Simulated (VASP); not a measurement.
VASP runs on FePt (L1_0) share one base input (PBE GGA, plane waves, VASP's PBE PAW potentials (set 64)) and change the settings named in each case.

**KPOINTS**
```
K-points
0
Gamma
 12 12 9
```

**INCAR**
```
# general
SYSTEM  = FePt
PREC    = Accurate
ENCUT   = 400   # plane-wave cut-off (eV)
LREAL   = .FALSE.   # projection in real space or not
LASPH   = .TRUE.

# electronic loop
EDIFF   = 1E-6   # SCF stop (eV)
NELM    = 100   # most electronic steps
ALGO    = Normal   # blocked Davidson
LMAXMIX = 6

# smearing
ISMEAR  = 1   # Methfessel-Paxton
SIGMA   = 0.1   # width (eV)

# functional
GGA     = PE   # PBE

# spin
ISPIN   = 2
MAGMOM  = 3.0 0.0

# ions
ISIF    = 2   # forces and stress, cell fixed

# output
LWAVE   = .FALSE.
LCHARG  = .FALSE.
LORBIT  = 10
```

POSCAR:
```
FePt
1.0
  2.6556720000   0.0000000000   0.0000000000
  0.0000000000   2.7381800000   0.0000000000
  0.0000000000   0.0000000000   3.6336920000
Fe Pt
1 1
Cart
  0.0000000000   0.0000000000   0.0000000000
  1.3673550550   1.3690900000   1.8168460000
```

POTCAR, in this order: Fe Pt (PBE.64 set). Program: vasp_std.

```
change                             E(σ→0) (eV/atom)  pressure (GPa)  largest force (eV/Å)  moment (μB)  −TS (eV)
---------------------------------  ----------------  --------------  --------------------  -----------  --------
base run                                    -7.3585           13.79                 0.208         3.23    0.0000
ISPIN = 1, the spin start removed           -7.0508           -4.13                 0.207            -    0.0006
MAGMOM = 0 0                                -7.0508           -4.15                 0.207         0.00    0.0006
MAGMOM = 0.6 0.0                            -7.0508           -4.19                 0.207         0.00    0.0006
MAGMOM = 5.0 0.0                            -7.3585           13.76                 0.208         3.23    0.0000
NUPDOWN = 0                                 -7.0508           -4.27                 0.207         0.00    0.0006
NUPDOWN = 1                                 -7.0887           -1.48                 0.193         1.00   -0.0005
NUPDOWN = 2                                 -7.2096            4.28                 0.211         2.00   -0.0001
NUPDOWN = 3                                 -7.3496           11.76                 0.214         3.00    0.0007
```
 Unless said otherwise, spin-orbit coupling is left out, though it shifts the bands of the heavy elements here.

Left out are runs that ran out of time, are held back, or changed the cell or the kind of run, fixed moments of cells without a moment, rows past the twelfth, gaps on odd meshes, pressures of charged cells and columns that move by less than the noise.

The compound is FePt in the L1_0 structure. The cell was not relaxed at this level, it is distorted from the ideal structure.
